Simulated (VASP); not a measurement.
Input for VASP

POSCAR:
```
CoAl
1
    2.9172000000     0.0000000000     0.0000000000
    0.0000000000     2.9172000000     0.0000000000
    0.0000000000     0.0000000000     2.9172000000
Al Co
1 1
Direct
  0.5411353353   0.5171397230   0.5000000000
  0.0000000000   0.0000000000   0.0000000000
```

File KPOINTS:
```
Automatic mesh
0
Gamma
9 9 9
0 0 0
```

**INCAR**
```
SYSTEM = CoAl
PREC = Accurate
ENCUT = 400
EDIFF = 1E-6
NELM = 100
ALGO = Normal
LREAL = .FALSE.
LASPH = .TRUE.
ISMEAR = 1
SIGMA = 0.1
GGA = PE
LMAXMIX = 4
LWAVE = .FALSE.
LCHARG = .FALSE.
ISIF = 2
IBRION = 2
NSW = 40
EDIFFG = 0.01
```

POTCAR, in this order: Al Co (PBE.64 set). Program: vasp_std.

Output of the run:

**standard output**
```
 POSCAR found type information on POSCAR AlCo
 POSCAR found :  2 types and       2 ions
 Reading from existing POTCAR
 Reading from existing POTCAR
 LDA part: xc-table for (Slater+PW92), standard interpolation
 POSCAR, INCAR and KPOINTS ok, starting setup
 WAVECAR not read
 entering main loop
       N       E                     dE             d eps       ncg     rms          rms(c)
DAV:   1     0.299944951611E+02    0.29994E+02   -0.44595E+03  4164   0.997E+02
DAV:   2    -0.124293537532E+02   -0.42424E+02   -0.39952E+02  4120   0.174E+02
DAV:   3    -0.134822793457E+02   -0.10529E+01   -0.10420E+01  4826   0.353E+01
DAV:   4    -0.135020206753E+02   -0.19741E-01   -0.19735E-01  4908   0.445E+00
DAV:   5    -0.135028691725E+02   -0.84850E-03   -0.59233E-03  4782   0.759E-01    0.121E+01
DAV:   6    -0.168611045056E+02   -0.33582E+01   -0.78299E+01  4686   0.128E+02    0.190E+01
DAV:   7    -0.118999166203E+02    0.49612E+01   -0.35043E+01  4526   0.819E+01    0.169E+00
DAV:   8    -0.119009007827E+02   -0.98416E-03   -0.24769E-01  4282   0.415E+00    0.116E+00
DAV:   9    -0.118877918625E+02    0.13109E-01   -0.41267E-02  4898   0.280E+00    0.320E-01
DAV:  10    -0.118874007811E+02    0.39108E-03   -0.81696E-04  4566   0.309E-01    0.131E-01
DAV:  11    -0.118873807706E+02    0.20010E-04   -0.92379E-05  5918   0.117E-01    0.253E-02
DAV:  12    -0.118873799962E+02    0.77443E-06   -0.91067E-06  4580   0.417E-02
   1 F= -.11887380E+02 E0= -.11887808E+02  d E =-.118874E+02
 curvature:   0.00 expect dE= 0.000E+00 dE for cont linesearch  0.000E+00
 trial: gam= 0.00000 g(F)=  0.529E-01 g(S)=  0.000E+00 ort = 0.000E+00 (trialstep = 0.100E+01)
 search vector abs. value=  0.529E-01
 bond charge predicted
       N       E                     dE             d eps       ncg     rms          rms(c)
DAV:   1    -0.119217934366E+02   -0.34413E-01   -0.53540E+00  4220   0.192E+01    0.330E-01
DAV:   2    -0.119274467048E+02   -0.56533E-02   -0.76439E-02  5938   0.387E+00    0.370E-01
DAV:   3    -0.119258598832E+02    0.15868E-02   -0.11601E-02  4778   0.152E+00    0.173E-01
DAV:   4    -0.119255466792E+02    0.31320E-03   -0.48570E-04  4666   0.201E-01    0.731E-02
DAV:   5    -0.119255021516E+02    0.44528E-04   -0.27851E-04  6346   0.194E-01    0.118E-02
DAV:   6    -0.119255037916E+02   -0.16400E-05   -0.87302E-06  4496   0.380E-02    0.317E-03
DAV:   7    -0.119255036955E+02    0.96079E-07   -0.33873E-07  2128   0.843E-03
   2 F= -.11925504E+02 E0= -.11925918E+02  d E =-.381237E-01
 trial-energy change:   -0.038124  1 .order   -0.038232   -0.052921   -0.023543
 step:   1.8354(harm=  1.8014)  dis= 0.06018  next Energy=   -11.935274 (dE=-0.479E-01)
 bond charge predicted
       N       E                     dE             d eps       ncg     rms          rms(c)
DAV:   1    -0.119326945886E+02   -0.71908E-02   -0.37304E+00  4216   0.159E+01    0.268E-01
DAV:   2    -0.119361411529E+02   -0.34466E-02   -0.46273E-02  5738   0.298E+00    0.268E-01
DAV:   3    -0.119353793318E+02    0.76182E-03   -0.67684E-03  4774   0.115E+00    0.144E-01
DAV:   4    -0.119351492765E+02    0.23006E-03   -0.32193E-04  4744   0.165E-01    0.590E-02
DAV:   5    -0.119351218696E+02    0.27407E-04   -0.19270E-04  6244   0.169E-01    0.996E-03
DAV:   6    -0.119351227832E+02   -0.91359E-06   -0.85156E-06  4394   0.391E-02
   3 F= -.11935123E+02 E0= -.11935534E+02  d E =-.477428E-01
 curvature:  -0.90 expect dE=-0.121E-04 dE for cont linesearch -0.342E-05
 trial: gam= 0.00000 g(F)=  0.135E-04 g(S)=  0.000E+00 ort =-0.449E-03 (trialstep = 0.117E+01)
 search vector abs. value=  0.135E-04
 reached required accuracy - stopping structural energy minimisation
```

### OUTCAR
```
------------------------ aborting loop because EDIFF is reached ----------------------------------------
  FORCE on cell =-STRESS in cart. coord.  units (eV):
  Direction    XX          YY          ZZ          XY          YZ          ZX
  --------------------------------------------------------------------------------------
  Total       -1.7110758     -1.7111239     -1.7110445      0.0000155      0.0000000      0.0000000
  in kB     -110.4285103   -110.4316174   -110.4264905      0.0010008      0.0000000      0.0000000
  external PRESSURE =    -110.4288727 kB  Pullay stress =       0.0000000 kB
  volume of cell :       24.83
      direct lattice vectors                 reciprocal lattice vectors
     2.917200000  0.000000000  0.000000000     0.342794460  0.000000000  0.000000000
     0.000000000  2.917200000  0.000000000     0.000000000  0.342794460  0.000000000
     0.000000000  0.000000000  2.917200000     0.000000000  0.000000000  0.342794460
 POSITION                                       TOTAL-FORCE (eV/Angst)
 -----------------------------------------------------------------------------------
      1.51842      1.48256      1.45860         0.001786      0.011694      0.000000
      0.06018      0.02604      0.00000        -0.001786     -0.011694      0.000000
 -----------------------------------------------------------------------------------
    total drift:                                0.000536     -0.000125     -0.000001
  FREE ENERGIE OF THE ION-ELECTRON SYSTEM (eV)
  ---------------------------------------------------
  free  energy   TOTEN  =       -11.9351227832 eV

  energy  without entropy=      -11.9363551535  energy(sigma->0) =      -11.93553357

 reached required accuracy - stopping structural energy minimisation
```
(Selected blocks of OUTCAR.)

Problem. The run ends quietly. Is anything wrong with it?

Solution. The cause: EDIFFG is positive, so the stop tests the energy change and not the forces. The run ends without an error. Against the sound run, the energy per atom (σ→0) is nearly the same; the pressure decreases by 0.15 GPa; the largest force rises by 0.003 eV/Å. To mend it, set EDIFFG = -0.01.

The mended run (PBE GGA, plane waves, VASP's PBE PAW potentials (set 64)) converges, and its OSZICAR ends with
```
   5 F= -.11935128E+02 E0= -.11935539E+02  d E =-.765136E-05
```

The compound is CoAl in the CsCl type structure. In the starting cell atoms are displaced from their ideal sites. The run is not spin-polarised, so no magnetic state was tried.
